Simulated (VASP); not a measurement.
Crystal: GeBr4.

```xyz
5
Lattice="-2.8386 2.8386 4.9439 2.8386 -2.8386 4.9439 2.8386 2.8386 -4.9439" Properties=species:S:1:pos:R:3 pbc="T T T"
Ge    0.0000    0.0000    0.2955
Br    2.8386    0.0000    0.6408
Br    0.0000    2.8386    0.6408
Br    0.0000    2.8386    2.4542
Br    2.8386    0.0000    2.4542
```

The cell was built by a generator and needn't be a form met in nature.

| Property | Result |
| --- | --- |
| Program | VASP 6.6.1 |
| Task | relaxation of cell and atoms |
| Functional | PBE |
| Potentials or basis | VASP PAW PBE potentials, release 64 (Ge_d, Br) |
| Cutoff | 520 eV |
| k mesh | 4 × 4 × 4 |
| Occupations | gaussian, width 0.15 eV |
| Spin | no spin polarisation |

At the start: pressure 31.3 GPa; volume 31.87 Å³/atom.

Question: How do energy, volume and symmetry change on relaxing?

Answer: Over 17 steps the energy falls by 2389.1 meV/atom and the volume is 34.76 Å³/atom (+9.1 %); space group I4mm (No. 107, to 0.05 Å).

Step by step:
| step | energy change (eV) | largest force (eV/Å) | pressure (GPa) | volume (Å³) |
| --- | --- | --- | --- | --- |
| 1 | 0.0000 | 22.9880 | 31.33 | 159.35 |
| 2 | 262.8532 | 55.6200 | 57.58 | 310.48 |
| 3 | -0.4094 | 12.9785 | 8.43 | 271.21 |
| 4 | -6.7963 | 7.8814 | 5.17 | 261.14 |
| 5 | -8.4751 | 4.9602 | 3.68 | 246.74 |
| 6 | -10.1689 | 2.9520 | 2.04 | 202.40 |
| 7 | -10.9356 | 2.7497 | 2.25 | 180.71 |
| 8 | -11.2233 | 2.2096 | 3.48 | 169.99 |
| 9 | -11.8797 | 0.2149 | -1.40 | 186.21 |
| 10 | -11.8855 | 0.3282 | -1.11 | 184.04 |
| 11 | -11.8860 | 0.3100 | -1.27 | 184.32 |
| 12 | -11.9298 | 0.2110 | -0.42 | 178.75 |
| 13 | -11.9431 | 0.1336 | -0.16 | 174.81 |
| 14 | -11.9165 | 0.0953 | 1.19 | 167.10 |
| 15 | -11.9437 | 0.1028 | 0.21 | 173.16 |
| 16 | -11.9438 | 0.1060 | 0.10 | 173.41 |
| 17 | -11.9457 | 0.0616 | -0.01 | 173.80 |

Final structure:
```cif
data_structure
_symmetry_space_group_name_H-M 'P 1'
_symmetry_Int_Tables_number 1
_cell_length_a 6.8768
_cell_length_b 6.8768
_cell_length_c 6.8768
_cell_angle_alpha 132.428
_cell_angle_beta 132.428
_cell_angle_gamma 69.553
_cell_volume 173.80
loop_
_atom_site_label
_atom_site_type_symbol
_atom_site_fract_x
_atom_site_fract_y
_atom_site_fract_z
_atom_site_occupancy
Ge1 Ge 0.02889 0.02889 0.00000 1
Br1 Br 0.03141 0.53141 0.50000 1
Br2 Br 0.53141 0.03141 0.50000 1
Br3 Br 0.78210 0.28210 0.50000 1
Br4 Br 0.28210 0.78210 0.50000 1
```

Caveat: the k mesh is coarse (spacing up to 0.39 Å⁻¹), so the values aren't converged.

Cost: the PBE cell relaxation behind this (5 atoms in its input) took 7.6 min of wall time on one MPI rank of AMD EPYC 9R45 (Zen 5). Launch command: `mpirun -np 1 vasp_std > vasp.out`. The host was shared, so the time is rough.
